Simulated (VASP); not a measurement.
All values below come from PBE GGA, VASP's PBE PAW potentials (set 64) (plane waves; VASP).

The input files of a VASP run:

POSCAR:
```
Be2C
1
    0.0324678817     2.1645254480     2.1645254480
    2.1645254480     0.0324678817     2.1645254480
    2.1969933297     2.1969933297     0.0000000000
Be C
2 1
Direct
  0.2500000000   0.2500000000   0.2500000000
  0.7500000000   0.7500000000   0.7500000000
  0.0000000000   0.0000000000   0.0000000000
```

**INCAR**
```
ALGO  =  Normal
EDIFF  =  1E-7
ENCUT  =  600
GGA  =  PE
ISIF  =  2
ISMEAR  =  0
LASPH  =  T
LCHARG  =  F
LREAL  =  F
LWAVE  =  F
NELM  =  100
PREC  =  Accurate
SIGMA  =  0.05
SYSTEM  =  Be2C
```

File KPOINTS:
```
Automatic mesh
0
Gamma
8 8 8
0 0 0
```

POTCAR, in this order: Be C (PBE.64 set). Program: vasp_std.

Problem. What does the run give for the energy per atom (σ→0)?

Solution. 
```yaml
energy per atom (σ→0): -5.815 eV/atom
```

### OSZICAR
```
...
DAV:   6    -0.175105761925E+02    0.10463E+01   -0.41712E+00  1656   0.115E+01    0.213E+00
DAV:   7    -0.174539659396E+02    0.56610E-01   -0.15436E-01  2192   0.325E+00    0.125E+00
DAV:   8    -0.174445952683E+02    0.93707E-02   -0.10490E-02  1616   0.155E+00    0.143E-01
DAV:   9    -0.174446374770E+02   -0.42209E-04   -0.78120E-05  2624   0.902E-02    0.110E-01
DAV:  10    -0.174446781472E+02   -0.40670E-04   -0.11794E-04  1776   0.980E-02    0.994E-03
DAV:  11    -0.174446762144E+02    0.19328E-05   -0.21693E-05  1848   0.274E-02    0.211E-03
DAV:  12    -0.174446763065E+02   -0.92096E-07   -0.60091E-07  1832   0.814E-03
   1 F= -.17444676E+02 E0= -.17444676E+02  d E =-.286990E-11
```

The compound is Be2C in the antifluorite structure. This cell was strained or had an atom moved on purpose.
